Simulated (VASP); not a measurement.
# DyTe (Pm-3m) in VASP: further runs

DyTe is run at these levels: PBE+U; tasks: single point.

Everything below comes from runs of VASP 6.6.1. Logs are shortened: lines on timing, memory, paths and dates and some standing lists are left out, and cuts for length are marked.

**1. The cell of the first run**

It takes space group Pm-3m (No. 221, cubic). The conventional cell has a = 3.693 Å, b = 3.693 Å, c = 3.693 Å, α = 90.00°, β = 90.00°, γ = 90.00°. Dy (site symmetry m-3m) has 8 Te at 3.20 Å and 6 Dy at 3.69 Å within 4.2 Å. Te (site symmetry m-3m) has 8 Dy at 3.20 Å and 6 Te at 3.69 Å within 4.2 Å.

**2. Single point, PBE+U, collinear spin, ferromagnetic start**

The input, INCAR:

```
PREC     = Accurate       # precision mode
ENCUT    = 600            # plane-wave cutoff, eV
EDIFF    = 1E-6           # SCF threshold, eV
ISMEAR   = 0              # smearing method
SIGMA    = 0.05           # smearing width, eV
LREAL    = False          # projectors in reciprocal space
LASPH    = True           # aspherical terms in the spheres
NELM     = 200            # most SCF steps
ALGO     = Normal         # electronic algorithm
ISIF     = 2              # what is computed and relaxed
LWAVE    = False          # write WAVECAR
LCHARG   = False          # write CHGCAR
ISPIN    = 2              # spin polarisation
MAGMOM   = 4.84 -0.01     # initial moments
LORBIT   = 11             # projections on sites
LMAXMIX  = 6              # l up to which the mixer works
LDAU     = True           # DFT+U
LDAUTYPE = 2            
LDAUL    = 3 -1           # shell
LDAUU    = 3 0            # U, eV
LDAUJ    = 0 0          
LDAUPRINT= 1            
GGA      = PE             # functional
NBANDS   = 24             # bands
GGA_COMPAT= False
```

The input, KPOINTS:

```
regular mesh
0
Gamma
  5 5 5
```

The input, POSCAR:

```
DyTe
1.0
    3.6934089000      0.0000000000      0.0000000000
    0.0000000000      3.6934089000      0.0000000000
    0.0000000000      0.0000000000      3.6934089000
Dy Te
1 1
Direct
    0.0000000000      0.0000000000      0.0000000000
    0.5000000000      0.5000000000      0.5000000000
```

Potentials or basis: VASP PAW PBE potentials, release 64 (Dy, Te).

The run is started by

```
cat potpaw_PBE.64/Dy/POTCAR potpaw_PBE.64/Te/POTCAR > POTCAR
mpirun -np 1 vasp_std > vasp.out
```

OUTCAR:

```text
PREC = Accurate
   ENCUT = 600
   EDIFF = 1E-6
   ISMEAR = 0
   LREAL = False
   LASPH = True
   NELM = 200
   ISIF = 2
   ISPIN = 2
   LORBIT = 11
   GGA = PE

 ion  position               nearest neighbor table
   1  0.000  0.000  0.000-   2 3.20   2 3.20   2 3.20   2 3.20   2 3.20   2 3.20   2 3.20   2 3.20

   2  0.500  0.500  0.500-   1 3.20   1 3.20   1 3.20   1 3.20   1 3.20   1 3.20   1 3.20   1 3.20

  LATTYP: Found a simple cubic cell.
 ALAT       =     3.6934089000

  Lattice vectors:

 A1 = (   3.6934089000,   0.0000000000,   0.0000000000)
 A2 = (   0.0000000000,   3.6934089000,   0.0000000000)
 A3 = (   0.0000000000,   0.0000000000,   3.6934089000)

Analysis of symmetry for initial positions (statically):
=====================================================================
 Subroutine PRICEL returns:
 Original cell was already a primitive cell.

 Routine SETGRP: Setting up the symmetry group for a
 simple cubic supercell.

 Subroutine GETGRP returns: Found 48 space group operations
 (whereof 48 operations were pure point group operations)
 out of a pool of 48 trial point group operations.

The static configuration has the point symmetry O_h .

Analysis of symmetry for dynamics (positions and initial velocities):
=====================================================================
 Subroutine PRICEL returns:
 Original cell was already a primitive cell.

 Routine SETGRP: Setting up the symmetry group for a
 simple cubic supercell.

 Subroutine GETGRP returns: Found 48 space group operations
 (whereof 48 operations were pure point group operations)
 out of a pool of 48 trial point group operations.

The dynamic configuration has the point symmetry O_h .

Analysis of structural, dynamic, and magnetic symmetry:
=====================================================================
 Subroutine PRICEL returns:
 Original cell was already a primitive cell.

 Routine SETGRP: Setting up the symmetry group for a
 simple cubic supercell.

 Subroutine GETGRP returns: Found 48 space group operations
 (whereof 48 operations were pure point group operations)
 out of a pool of 48 trial point group operations.

The overall configuration has the point symmetry O_h .

 Subroutine INISYM returns: Found 48 space group operations
 (whereof 48 operations are pure point group operations),
 and found     1 'primitive' translations

----------------------------------------------------------------------------------------

                                     Primitive cell

  volume of cell :      50.3828

  direct lattice vectors                    reciprocal lattice vectors
     3.693408900  0.000000000  0.000000000     0.270752583  0.000000000  0.000000000
     0.000000000  3.693408900  0.000000000     0.000000000  0.270752583  0.000000000
     0.000000000  0.000000000  3.693408900     0.000000000  0.000000000  0.270752583

  length of vectors
     3.693408900  3.693408900  3.693408900     0.270752583  0.270752583  0.270752583

[... 115 lines left out ...]
 -0.0000  0.9960  0.0000 -0.0000  0.0000  0.0000 -0.0000
 -0.0018  0.0000  0.9901 -0.0000 -0.0000 -0.0000  0.0000
 -0.0000 -0.0000 -0.0000  0.9878  0.0000 -0.0000 -0.0000
  0.0000  0.0000 -0.0000  0.0000  0.9901 -0.0000  0.0018
  0.0000  0.0000 -0.0000 -0.0000 -0.0000  0.9915 -0.0000
  0.0000 -0.0000  0.0000 -0.0000  0.0018 -0.0000  0.9892

spin component  2

  0.5282  0.0000  0.4076  0.0000  0.0000 -0.0000 -0.0000
  0.0000  0.0164 -0.0000 -0.0000 -0.0000 -0.0000  0.0000
  0.4076 -0.0000  0.3177  0.0000  0.0000  0.0000 -0.0000
  0.0000 -0.0000  0.0000  0.8440 -0.0000  0.0000  0.0000
  0.0000 -0.0000  0.0000 -0.0000  0.3177 -0.0000 -0.4076
 -0.0000 -0.0000  0.0000  0.0000 -0.0000  0.0020  0.0000
 -0.0000  0.0000 -0.0000  0.0000 -0.4076  0.0000  0.5282

 occupancies and eigenvectors

  o =  0.0020  v =  0.0000  0.0000  0.0000  0.0000  0.0000  0.0000  0.0000  0.6124 -0.0000 -0.7906  0.0000  0.0003  0.0004  0.0002      0.0000  0.0000  0.0000  0.0000  0.0000  0.0000  0.0000  0.0000  0.0000  0.0000  0.0000  0.0000  0.0000  0.0000
  o =  0.0020  v =  0.0000  0.0000  0.0000  0.0000  0.0000  0.0000  0.0000  0.0004  0.0000 -0.0005  0.0000 -0.4975 -0.7772 -0.3854      0.0000  0.0000  0.0000  0.0000  0.0000  0.0000  0.0000  0.0000  0.0000  0.0000  0.0000  0.0000  0.0000  0.0000
  o =  0.0020  v =  0.0000  0.0000  0.0000  0.0000  0.0000  0.0000  0.0000 -0.0000 -0.0000  0.0000  0.0000  0.6144 -0.6293  0.4759      0.0000  0.0000  0.0000  0.0000  0.0000  0.0000  0.0000  0.0000  0.0000  0.0000  0.0000  0.0000  0.0000  0.0000
  o =  0.0164  v =  0.0000  0.0000  0.0000  0.0000  0.0000  0.0000  0.0000 -0.0000 -1.0000  0.0000  0.0000 -0.0000 -0.0000 -0.0000      0.0000  0.0000  0.0000  0.0000  0.0000  0.0000  0.0000  0.0000  0.0000  0.0000  0.0000  0.0000  0.0000  0.0000
  o =  0.8440  v =  0.0000  0.0000  0.0000  0.0000  0.0000  0.0000  0.0000  0.0000 -0.0000 -0.0000 -1.0000  0.0044 -0.0000 -0.0056      0.0000  0.0000  0.0000  0.0000  0.0000  0.0000  0.0000  0.0000  0.0000  0.0000  0.0000  0.0000  0.0000  0.0000
  o =  0.8440  v =  0.0000  0.0000  0.0000  0.0000  0.0000  0.0000  0.0000 -0.0000 -0.0000 -0.0000  0.0071  0.6124 -0.0000 -0.7905      0.0000  0.0000  0.0000  0.0000  0.0000  0.0000  0.0000  0.0000  0.0000  0.0000  0.0000  0.0000  0.0000  0.0000
  o =  0.8440  v =  0.0000  0.0000  0.0000  0.0000  0.0000  0.0000  0.0000  0.7906 -0.0000  0.6124  0.0000  0.0000 -0.0000 -0.0000      0.0000  0.0000  0.0000  0.0000  0.0000  0.0000  0.0000  0.0000  0.0000  0.0000  0.0000  0.0000  0.0000  0.0000
  o =  0.9878  v =  0.7906 -0.0000  0.6124  0.0021  0.0006 -0.0000 -0.0008  0.0000  0.0000  0.0000  0.0000  0.0000  0.0000  0.0000      0.0000  0.0000  0.0000  0.0000  0.0000  0.0000  0.0000  0.0000  0.0000  0.0000  0.0000  0.0000  0.0000  0.0000
  o =  0.9878  v =  0.0015  0.0000  0.0012 -0.4911 -0.5334 -0.0000  0.6887  0.0000  0.0000  0.0000  0.0000  0.0000  0.0000  0.0000      0.0000  0.0000  0.0000  0.0000  0.0000  0.0000  0.0000  0.0000  0.0000  0.0000  0.0000  0.0000  0.0000  0.0000
  o =  0.9878  v = -0.0011 -0.0000 -0.0008  0.8711 -0.3007  0.0000  0.3882  0.0000  0.0000  0.0000  0.0000  0.0000  0.0000  0.0000      0.0000  0.0000  0.0000  0.0000  0.0000  0.0000  0.0000  0.0000  0.0000  0.0000  0.0000  0.0000  0.0000  0.0000
  o =  0.9915  v =  0.0009  0.0000 -0.0012  0.0000 -0.0239 -0.9995 -0.0185  0.0000  0.0000  0.0000  0.0000  0.0000  0.0000  0.0000      0.0000  0.0000  0.0000  0.0000  0.0000  0.0000  0.0000  0.0000  0.0000  0.0000  0.0000  0.0000  0.0000  0.0000
  o =  0.9915  v =  0.6124  0.0000 -0.7906  0.0000 -0.0021  0.0015 -0.0016  0.0000  0.0000  0.0000  0.0000  0.0000  0.0000  0.0000      0.0000  0.0000  0.0000  0.0000  0.0000  0.0000  0.0000  0.0000  0.0000  0.0000  0.0000  0.0000  0.0000  0.0000
  o =  0.9915  v = -0.0016  0.0000  0.0021  0.0000 -0.7902  0.0302 -0.6121  0.0000  0.0000  0.0000  0.0000  0.0000  0.0000  0.0000      0.0000  0.0000  0.0000  0.0000  0.0000  0.0000  0.0000  0.0000  0.0000  0.0000  0.0000  0.0000  0.0000  0.0000
  o =  0.9960  v = -0.0000  1.0000  0.0000  0.0000  0.0000  0.0000  0.0000  0.0000  0.0000  0.0000  0.0000  0.0000  0.0000  0.0000      0.0000  0.0000  0.0000  0.0000  0.0000  0.0000  0.0000  0.0000  0.0000  0.0000  0.0000  0.0000  0.0000  0.0000

 number of electron      26.0000014 magnetization       4.3200893

 Free energy of the ion-electron system (eV)
  ---------------------------------------------------
  ext. energy  EPLUGINS =         0.00000000
  ---------------------------------------------------
  free energy    TOTEN  =       -12.26601011 eV

  energy without entropy =      -12.26146486  energy(sigma->0) =      -12.26373748

 E-fermi :   7.1527     XC(G=0): -10.8271

 val. band max:        7.1446489975   @ k =   0.4000   0.4000   0.0000
 cond. band min:       7.2691326267   @ k =   0.2000   0.2000   0.0000
 fundamental gap:      0.1244836292
 Fermi energy:         7.1527325497

 spin component 1

 k-point     1 :       0.0000    0.0000    0.0000
  band No.  band energies     occupation
      1     -39.4553      1.00000
      2     -15.3761      1.00000
      3     -15.3761      1.00000
      4     -15.3761      1.00000
      5      -5.8756      1.00000
      6       2.9459      1.00000
[... 259 lines left out ...]
     23      14.7436      0.00000
     24      16.4115      0.00000
 Fermi energy:         7.1527325497

 spin component 2

 k-point     1 :       0.0000    0.0000    0.0000
  band No.  band energies     occupation
      1     -37.5193      1.00000
      2     -14.0149      1.00000
      3     -14.0149      1.00000
      4     -14.0149      1.00000
      5      -5.8680      1.00000
      6       5.6820      1.00000
[... 259 lines left out ...]
     23      15.2642      0.00000
     24      16.8379      0.00000

------------------------ aborting loop because EDIFF is reached ----------------------------------------

  FORCE on cell =-STRESS in cart. coord.  units (eV):
  Direction    XX          YY          ZZ          XY          YZ          ZX
  --------------------------------------------------------------------------------------
  -------------------------------------------------------------------------------------
  Total        3.0031687      3.0031687      3.0031687      0.0000000     -0.0000000     -0.0000000
  in kB       95.5010470     95.5010470     95.5010470      0.0000000     -0.0000000     -0.0000000
  external PRESSURE =      95.5010470 kB  Pullay stress =       0.0000000 kB

 VOLUME and BASIS-vectors are now :
 -----------------------------------------------------------------------------
  energy-cutoff  :      600.00
  volume of cell :       50.38
      direct lattice vectors                 reciprocal lattice vectors
     3.693408900  0.000000000  0.000000000     0.270752583  0.000000000  0.000000000
     0.000000000  3.693408900  0.000000000     0.000000000  0.270752583  0.000000000
     0.000000000  0.000000000  3.693408900     0.000000000  0.000000000  0.270752583

 POSITION                                       TOTAL-FORCE (eV/Angst)
 -----------------------------------------------------------------------------------
      0.00000      0.00000      0.00000         0.000000      0.000000      0.000000
      1.84670      1.84670      1.84670         0.000000      0.000000      0.000000
 -----------------------------------------------------------------------------------
    total drift:                                0.000000     -0.000000     -0.000000

  FREE ENERGIE OF THE ION-ELECTRON SYSTEM (eV)
  ---------------------------------------------------
  free  energy   TOTEN  =       -12.2660101095 eV

  energy  without entropy=      -12.2614648552  energy(sigma->0) =      -12.26373748

 total charge

# of ion       s       p       d       f       tot
--------------------------------------------------
    1        2.082   5.859   0.472   9.480  17.894
    2        1.347   2.158   0.038   0.000   3.543
--------------------------------------------------
tot          3.429   8.017   0.511   9.480  21.437

 magnetization (x)

# of ion       s       p       d       f       tot
--------------------------------------------------
    1       -0.001  -0.063  -0.004   4.377   4.309
    2       -0.000  -0.002  -0.003   0.000  -0.006
--------------------------------------------------
tot         -0.002  -0.065  -0.008   4.377   4.303
```

It took 69 s on 1 thread of Intel Xeon (Emerald Rapids), shared host; peak memory 0.21 GiB.

What came out:

* Free energy: -12.2660 eV
* Pressure: 9.6 GPa
* Net moment: 4.32 μB per cell
* Site moments: Dy +4.31; Te -0.01 μB
* Valence electrons inside the program's atomic spheres: Dy 17.89; Te 3.54

Levels at points of the mesh, in eV from the Fermi level:
Spin up:
```tsv
k point	band 12	band 13	band 14	band 15	band 16	band 17	band 18	band 19
(0.00, 0.00, 0.00)	-3.21	-0.98	-0.98	-0.98	-0.75	-0.75	2.44	3.86
```
Spin down:
| k point | band 9 | band 10 | band 11 | band 12 | band 13 | band 14 |
| --- | --- | --- | --- | --- | --- | --- |
| (0.00, 0.00, 0.00) | -0.76 | -0.76 | 0.35 | 0.35 | 0.35 | 2.21 |

Eigenvalues of the final occupation matrices:
```tsv
site	spin	trace	eigenvalues
site 1 f	1	6.93	0.99 0.99 0.99 0.99 0.99 0.99 1.00
site 1 f	2	2.55	0.00 0.00 0.00 0.02 0.84 0.84 0.84
```

Caveat: the magnetic or orbital state may not be the lowest; the cell stands under pressure; spin-orbit coupling is left out, which moves the levels of the heavy elements. The state reached can hang on the start; a lower one may exist.

(Continued in part 2 of 2.)
